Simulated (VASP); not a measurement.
# NaY3 (Pm-3m) in VASP: further runs

The runs below take NaY3 through relaxation of cell and atoms, with PBEsol.

All numbers are computed with VASP 6.6.1; they aren't measurements. Logs are shortened: lines on timing, memory, paths and dates and some standing lists are left out, and cuts for length are marked.

## Step 1: The cell of the first run

It takes space group Pm-3m (No. 221, cubic). Conventional cell: a = 4.987 Å, b = 4.987 Å, c = 4.987 Å, α = 90.00°, β = 90.00°, γ = 90.00°. Na (site symmetry m-3m) has 12 Y at 3.53 Å within 4.6 Å. Y (site symmetry 4/mmm) has 4 Na at 3.53 Å and 8 Y at 3.53 Å within 4.6 Å.

## Step 2: Relaxation of cell and atoms, PBEsol

Input file INCAR:

```
SYSTEM = NaY3
PREC     = Accurate       ! precision mode
ENCUT    = 600            ! plane-wave cutoff, eV
EDIFF    = 1E-6           ! SCF threshold, eV
ISMEAR   = 1              ! smearing method
SIGMA    = 0.1            ! smearing width, eV
LREAL    = .False.        ! projectors in reciprocal space
LASPH    = .True.         ! aspherical terms in the spheres
NELM     = 60             ! most SCF steps
ALGO     = Normal         ! electronic algorithm
ISIF     = 3              ! what is computed and relaxed
LWAVE    = .False.        ! write WAVECAR
LCHARG   = .False.        ! write CHGCAR
GGA      = PS             ! functional
IBRION   = 2              ! ionic algorithm
NSW      = 60             ! ionic steps
EDIFFG   = -0.02          ! ionic threshold
```

Input file KPOINTS:

```
regular mesh
0
Gamma
  5 5 5
  0 0 0
```

Input file POSCAR:

```
NaY3
1.0
    4.9865778750      0.0000000000      0.0000000000
    0.0000000000      4.9865778750      0.0000000000
    0.0000000000      0.0000000000      4.9865778750
Na Y
1 3
Direct
    0.0000000000      0.0000000000      0.0000000000
    0.0000000000      0.5000000000      0.5000000000
    0.5000000000      0.0000000000      0.5000000000
    0.5000000000      0.5000000000      0.0000000000
```

Potentials or basis: VASP PAW PBE potentials, release 64 (Na_pv, Y_sv).

Command:

```bash
$ cat potpaw_PBE.64/Na_pv/POTCAR potpaw_PBE.64/Y_sv/POTCAR > POTCAR
$ mpirun -np 1 vasp_std > vasp.out
```

OUTCAR:

```text
SYSTEM = NaY3
   PREC = Accurate
   ENCUT = 600
   EDIFF = 1E-6
   ISMEAR = 1
   LREAL = .False.
   LASPH = .True.
   NELM = 60
   ISIF = 3
   GGA = PS
   IBRION = 2
   NSW = 60
   EDIFFG = -0.02

 ion  position               nearest neighbor table
   1  0.000  0.000  0.000-   2 3.53   3 3.53   4 3.53   2 3.53   3 3.53   2 3.53   4 3.53   2 3.53
                             3 3.53   4 3.53   3 3.53   4 3.53
   2  0.000  0.500  0.500-   1 3.53   3 3.53   4 3.53   1 3.53   4 3.53   1 3.53   3 3.53   1 3.53
                             3 3.53   4 3.53   4 3.53   3 3.53
   3  0.500  0.000  0.500-   1 3.53   2 3.53   4 3.53   1 3.53   4 3.53   2 3.53   4 3.53   4 3.53
                             1 3.53   2 3.53   1 3.53   2 3.53
   4  0.500  0.500  0.000-   1 3.53   2 3.53   3 3.53   2 3.53   3 3.53   1 3.53   3 3.53   3 3.53
                             1 3.53   2 3.53   2 3.53   1 3.53

  LATTYP: Found a simple cubic cell.
 ALAT       =     4.9865778750

  Lattice vectors:

 A1 = (   4.9865778750,   0.0000000000,   0.0000000000)
 A2 = (   0.0000000000,   4.9865778750,   0.0000000000)
 A3 = (   0.0000000000,   0.0000000000,   4.9865778750)

Analysis of symmetry for initial positions (statically):
=====================================================================
 Subroutine PRICEL returns:
 Original cell was already a primitive cell.

 Routine SETGRP: Setting up the symmetry group for a
 simple cubic supercell.

 Subroutine GETGRP returns: Found 48 space group operations
 (whereof 48 operations were pure point group operations)
 out of a pool of 48 trial point group operations.

The static configuration has the point symmetry O_h .

Analysis of symmetry for dynamics (positions and initial velocities):
=====================================================================
 Subroutine PRICEL returns:
 Original cell was already a primitive cell.

 Routine SETGRP: Setting up the symmetry group for a
 simple cubic supercell.

 Subroutine GETGRP returns: Found 48 space group operations
 (whereof 48 operations were pure point group operations)
 out of a pool of 48 trial point group operations.

The dynamic configuration has the point symmetry O_h .

 Subroutine INISYM returns: Found 48 space group operations
 (whereof 48 operations are pure point group operations),
 and found     1 'primitive' translations

----------------------------------------------------------------------------------------

                                     Primitive cell

  volume of cell :     123.9960

  direct lattice vectors                    reciprocal lattice vectors
     4.986577875  0.000000000  0.000000000     0.200538330  0.000000000  0.000000000
     0.000000000  4.986577875  0.000000000     0.000000000  0.200538330  0.000000000
     0.000000000  0.000000000  4.986577875     0.000000000  0.000000000  0.200538330

  length of vectors
     4.986577875  4.986577875  4.986577875     0.200538330  0.200538330  0.200538330

  position of ions in fractional coordinates (direct lattice)
     0.000000000  0.000000000  0.000000000
     0.000000000  0.500000000  0.500000000
     0.500000000  0.000000000  0.500000000
     0.500000000  0.500000000  0.000000000

  ion indices of the primitive-cell ions
   primitive index   ion index
                 1           1
                 2           2
                 3           3
                 4           4

----------------------------------------------------------------------------------------

 KPOINTS: regular mesh

Automatic generation of k-mesh.
 Grid dimensions read from file:
 generate k-points for:    5    5    5

 Generating k-lattice:

  Cartesian coordinates                     Fractional coordinates (reciprocal lattice)
     0.040107666  0.000000000  0.000000000     0.200000000  0.000000000  0.000000000
     0.000000000  0.040107666  0.000000000     0.000000000  0.200000000  0.000000000
     0.000000000  0.000000000  0.040107666     0.000000000  0.000000000  0.200000000

  Length of vectors
     0.040107666  0.040107666  0.040107666

  Shift w.r.t. Gamma in fractional coordinates (k-lattice)
     0.000000000  0.000000000  0.000000000

 Subroutine IBZKPT returns following result:
 ===========================================

 Found     10 irreducible k-points:

 Following reciprocal coordinates:
            Coordinates               Weight
  0.000000  0.000000  0.000000      1.000000
  0.200000  0.000000  0.000000      6.000000
  0.400000  0.000000  0.000000      6.000000
  0.200000  0.200000  0.000000     12.000000
  0.400000  0.200000  0.000000     24.000000
  0.400000  0.400000  0.000000     12.000000
  0.200000  0.200000  0.200000      8.000000
  0.400000  0.200000  0.200000     24.000000
  0.400000  0.400000  0.200000     24.000000
  0.400000  0.400000  0.400000      8.000000
   k-points           NKPTS =     10   k-points in BZ     NKDIM =     10   number of bands    NBANDS=     24
   number of dos      NEDOS =    301   number of ions     NIONS =      4
   total plane-waves  NPLWV =  64000
   dimension x,y,z NGX =    40 NGY =   40 NGZ =   40
   dimension x,y,z NGXF=    80 NGYF=   80 NGZF=   80
   ions per type =               1   3
   NGX,Y,Z   is equivalent  to a cutoff of  13.34, 13.34, 13.34 a.u.
   NGXF,Y,Z  is equivalent  to a cutoff of  26.67, 26.67, 26.67 a.u.
 SYSTEM =  NaY3
   PREC   = accura    normal or accurate (medium, high low for compatibility)
   ISTART =      0    job   : 0-new  1-cont  2-samecut
   ICHARG =      2    charge: 1-file 2-atom 10-const
   ISPIN  =      1    spin polarized calculation?
   LNONCOLLINEAR =      F non collinear calculations
   LSORBIT =      F    spin-orbit coupling
   LASPH  =      T    aspherical Exc in radial PAW
   ENCUT  =  600.0 eV  44.10 Ry    6.64 a.u.   9.96  9.96  9.96*2*pi/ulx,y,z
   NELM   =     60;   NELMIN=  2; NELMDL= -5     # of ELM steps
   EDIFF  = 0.1E-05   stopping-criterion for ELM
   LREAL  =      F    real-space projection
   EDIFFG = -.2E-01   stopping-criterion for IOM
   NSW    =     60    number of steps for IOM
   IBRION =      2    ionic relax: 0-MD 1-quasi-New 2-CG
   NFREE  =      1    steps in history (QN), initial steepest desc. (CG)
   ISIF   =      3    stress and relaxation
   ISYM   =      2    0-nonsym 1-usesym 2-fastsym
   POTIM  = 0.5000    time-step for ionic-motion
   TEBEG  =    0.0;   TEEND  =   0.0 temperature during run
   PSTRESS=    0.0 pullay stress
   NELECT =      40.0000    total number of electrons
   NUPDOWN=      -1.0000    fix difference up-down
   EMIN   =  10.00;   EMAX   =-10.00  energy-range for DOS
   EFERMI =   0.00;   METHOD = LEGACY
   ISMEAR =     1;   SIGMA  =   0.10  broadening in eV -4-tet -1-fermi 0-gaus
   EFERMI_NEDOS =   21; number of points for ismear=-14 and -15
   IALGO  =     38    algorithm
   IMIX   =      4    mixing-type and parameters
     AMIX     =   0.40;   BMIX     =  1.00
     AMIX_MAG =   1.60;   BMIX_MAG =  1.00
  volume/ion in A,a.u.               =      31.00       209.19
  Fermi-wavevector in a.u.,A,eV,Ry     =   1.122774  2.121735 17.151786  1.260621
  Thomas-Fermi vector in A             =   2.259436
   LORBIT       =      0    0 simple, 1 ext, 2 COOP (PROOUT), +10 PAW based schemes
   GGA     = PS    functional components
   LHFCALC =     F    Hartree Fock is set to
   AEXX    =    0.0000 exact exchange contribution
   IVDW    =     0    specifies the selected vdW correction
   LEPSILON=     F    determine dielectric tensor
   LRPA    =     F    only Hartree local field effects (RPA)
 conjugate gradient relaxation of ions
 non-spin polarized calculation
 Methfessel and Paxton  Order N= 1 SIGMA  =   0.10
  energy-cutoff  :      600.00
  volume of cell :      124.00
 maximum number of plane-waves:      4154
 NGX is ok and might be reduce to    40
   NGX = 19   NGY = 19   NGZ = 19

--------------------------------------- Ionic step        1  -------------------------------------------

 number of electron      39.9999988 magnetization

 Free energy of the ion-electron system (eV)
  ---------------------------------------------------
  ext. energy  EPLUGINS =         0.00000000
  ---------------------------------------------------
  free energy    TOTEN  =       -20.54895305 eV

  energy without entropy =      -20.54406328  energy(sigma->0) =      -20.54732313

------------------------ aborting loop because EDIFF is reached ----------------------------------------

  FORCE on cell =-STRESS in cart. coord.  units (eV):
  Direction    XX          YY          ZZ          XY          YZ          ZX
  --------------------------------------------------------------------------------------
  -------------------------------------------------------------------------------------
  Total       -0.0839756     -0.0839756     -0.0839756      0.0000000      0.0000000     -0.0000000
  in kB       -1.0850654     -1.0850654     -1.0850654      0.0000000      0.0000000     -0.0000000
  external PRESSURE =      -1.0850654 kB  Pullay stress =       0.0000000 kB

 VOLUME and BASIS-vectors are now :
 -----------------------------------------------------------------------------
  energy-cutoff  :      600.00
  volume of cell :      124.00
      direct lattice vectors                 reciprocal lattice vectors
     4.986577875  0.000000000  0.000000000     0.200538330  0.000000000  0.000000000
     0.000000000  4.986577875  0.000000000     0.000000000  0.200538330  0.000000000
     0.000000000  0.000000000  4.986577875     0.000000000  0.000000000  0.200538330

 POSITION                                       TOTAL-FORCE (eV/Angst)
 -----------------------------------------------------------------------------------
      0.00000      0.00000      0.00000         0.000000      0.000000      0.000000
      0.00000      2.49329      2.49329         0.000000      0.000000      0.000000
      2.49329      0.00000      2.49329         0.000000      0.000000      0.000000
      2.49329      2.49329      0.00000         0.000000      0.000000      0.000000
 -----------------------------------------------------------------------------------
    total drift:                                0.000000     -0.000000     -0.000000

  FREE ENERGIE OF THE ION-ELECTRON SYSTEM (eV)
  ---------------------------------------------------
  free  energy   TOTEN  =       -20.5489530503 eV

  energy  without entropy=      -20.5440632785  energy(sigma->0) =      -20.54732313

--------------------------------------- Ionic step        2  -------------------------------------------

 number of electron      39.9999989 magnetization

 Free energy of the ion-electron system (eV)
  ---------------------------------------------------
  ext. energy  EPLUGINS =         0.00000000
  ---------------------------------------------------
  free energy    TOTEN  =       -20.54910803 eV

  energy without entropy =      -20.54433974  energy(sigma->0) =      -20.54751860

 E-fermi :   2.6664     XC(G=0):  -9.1610

 val. band max:        2.6527144085   @ k =   0.2000   0.2000   0.0000
 cond. band min:       2.6781201957   @ k =   0.4000   0.0000   0.0000
 fundamental gap:      0.0254057872
 Fermi energy:         2.6663937609

 k-point     1 :       0.0000    0.0000    0.0000
  band No.  band energies     occupation
      1     -40.1501      2.00000
      2     -40.0695      2.00000
      3     -40.0695      2.00000
      4     -20.8070      2.00000
      5     -20.8070      2.00000
      6     -20.8070      2.00000
[... 259 lines left out ...]
     23       3.2466     -0.00000
     24       4.0242     -0.00000

------------------------ aborting loop because EDIFF is reached ----------------------------------------

  FORCE on cell =-STRESS in cart. coord.  units (eV):
  Direction    XX          YY          ZZ          XY          YZ          ZX
  --------------------------------------------------------------------------------------
  -------------------------------------------------------------------------------------
  Total       -0.0108255     -0.0108255     -0.0108255     -0.0000000     -0.0000000      0.0000000
  in kB       -0.1403041     -0.1403041     -0.1403041     -0.0000000     -0.0000000      0.0000000
  external PRESSURE =      -0.1403041 kB  Pullay stress =       0.0000000 kB

 VOLUME and BASIS-vectors are now :
 -----------------------------------------------------------------------------
  energy-cutoff  :      600.00
  volume of cell :      123.62
      direct lattice vectors                 reciprocal lattice vectors
     4.981527461  0.000000000 -0.000000000     0.200741642 -0.000000000 -0.000000000
     0.000000000  4.981527461 -0.000000000    -0.000000000  0.200741642 -0.000000000
     0.000000000  0.000000000  4.981527461     0.000000000  0.000000000  0.200741642

 POSITION                                       TOTAL-FORCE (eV/Angst)
 -----------------------------------------------------------------------------------
      0.00000      0.00000      0.00000        -0.000000     -0.000000      0.000000
      0.00000      2.49076      2.49076        -0.000000      0.000000      0.000000
      2.49076      0.00000      2.49076         0.000000      0.000000      0.000000
      2.49076      2.49076     -0.00000        -0.000000     -0.000000      0.000000
 -----------------------------------------------------------------------------------
    total drift:                                0.000000     -0.000000     -0.000000

  FREE ENERGIE OF THE ION-ELECTRON SYSTEM (eV)
  ---------------------------------------------------
  free  energy   TOTEN  =       -20.5491080263 eV

  energy  without entropy=      -20.5443397407  energy(sigma->0) =      -20.54751860

 reached required accuracy - stopping structural energy minimisation
```

It took 76 s on 1 thread of Oxide Virtual Turin-like, shared host; peak memory 0.22 GiB.

What came out:

```
Free energy                           : -20.5491 eV
Relaxed volume                        : 30.90 Å³/atom
Relaxed cell                          : a = 4.982 Å, b = 4.982 Å, c = 4.982 Å, α = 90.00°, β = 90.00°, γ = 90.00°
Space group after relaxing (to 0.1 Å) : Pm-3m (No. 221)
Energy gained by relaxing             : 0.0 meV/atom
Ionic steps                           : 2
Pressure after relaxing               : 0.0 GPa
Band gap on the k mesh                : zero (bands 20 and 21 overlap by 0.78 eV)
```

The path:
```
step  energy change (eV)  largest force (eV/Å)  pressure (GPa)  volume (Å³)
   1              0.0000                0.0000           -0.11       124.00
   2             -0.0002                0.0000           -0.01       123.62
```

Final structure:
```
CELL_PARAMETERS angstrom
4.98153 0.00000 0.00000
0.00000 4.98153 0.00000
0.00000 0.00000 4.98153
ATOMIC_POSITIONS crystal
Na 0.00000 0.00000 0.00000
Y 0.00000 0.50000 0.50000
Y 0.50000 0.00000 0.50000
Y 0.50000 0.50000 0.00000
```

Caveat: the PAW data sets were made with another functional, which shifts forces and pressure a little.

(Continued in part 2 of 2.)

The gap in the log of VASP goes by the Fermi energy; the results here count the filled bands.